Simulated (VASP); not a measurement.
The system is Ga2SnSe.

```xyz
4
Lattice="3.7747 0.0000 0.0000 -1.8873 3.2689 0.0000 0.0000 0.0000 6.7067" Properties=species:S:1:pos:R:3 pbc="T T T"
Ga    0.0000    2.1793    1.7268
Ga    1.8873    1.0896    4.9799
Sn    0.0000    0.0000    3.3534
Se    0.0000    0.0000    0.0000
```

The cell was built by a generator and needn't be a form met in nature.

- Program: VASP 6.6.1
- Task: relaxation of cell and atoms
- Functional: PBE
- Potentials or basis: VASP PAW PBE potentials, release 64 (Ga_d, Sn_d, Se)
- Cutoff: 520 eV
- k mesh: 5 × 5 × 3
- Occupations: gaussian, width 0.15 eV
- Spin: no spin polarisation

At the start: pressure 9.1 GPa; volume 20.69 Å³/atom.

Problem. Where does the relaxation end?

Solution. Over 11 steps the energy falls by 141.5 meV/atom and the volume is 23.37 Å³/atom (+13.0 %); space group P-3m1 (No. 164, to 0.05 Å).

Step by step:
| step | energy change (eV) | largest force (eV/Å) | pressure (GPa) | volume (Å³) |
| --- | --- | --- | --- | --- |
| 1 | 0.0000 | 1.0315 | 9.13 | 82.76 |
| 2 | -0.3575 | 0.7080 | -1.95 | 97.68 |
| 3 | -0.3614 | 0.7727 | -0.58 | 95.26 |
| 4 | -0.3621 | 0.6999 | -0.99 | 95.73 |
| 5 | -0.4220 | 0.5900 | -0.61 | 95.13 |
| 6 | -0.5396 | 0.0702 | 0.24 | 93.33 |
| 7 | -0.5453 | 0.1384 | 0.05 | 92.79 |
| 8 | -0.5453 | 0.0006 | 0.61 | 92.90 |
| 9 | -0.5588 | 0.0748 | -0.35 | 94.64 |
| 10 | -0.5593 | 0.0520 | -0.78 | 94.89 |
| 11 | -0.5662 | 0.0255 | 0.01 | 93.50 |

Final structure:
```yaml
crystal:
  lattice:
    - [3.76486, 0.00000, 0.00000]
    - [-1.88243, 3.26046, 0.00000]
    - [0.00000, 0.00000, 7.61670]
  atoms:
    - { symbol: Ga, position: [0.33333, 0.66667, 0.22251] }
    - { symbol: Ga, position: [0.66667, 0.33333, 0.77749] }
    - { symbol: Sn, position: [0.00000, 0.00000, 0.50000] }
    - { symbol: Se, position: [0.00000, 0.00000, 0.00000] }
```

Caveat: the k mesh is coarse (spacing up to 0.38 Å⁻¹), so the values aren't converged; the relaxation stopped at a loose force limit of 0.08 eV/Å, so its end isn't a converged minimum.

Time and hardware: the PBE cell relaxation behind this (4 atoms in its input) took 94 s of wall time on one MPI rank of Intel Xeon Platinum 8488C (Sapphire Rapids). Launch command: `mpirun -np 1 vasp_std > vasp.out`. The host was shared, so the time is rough.
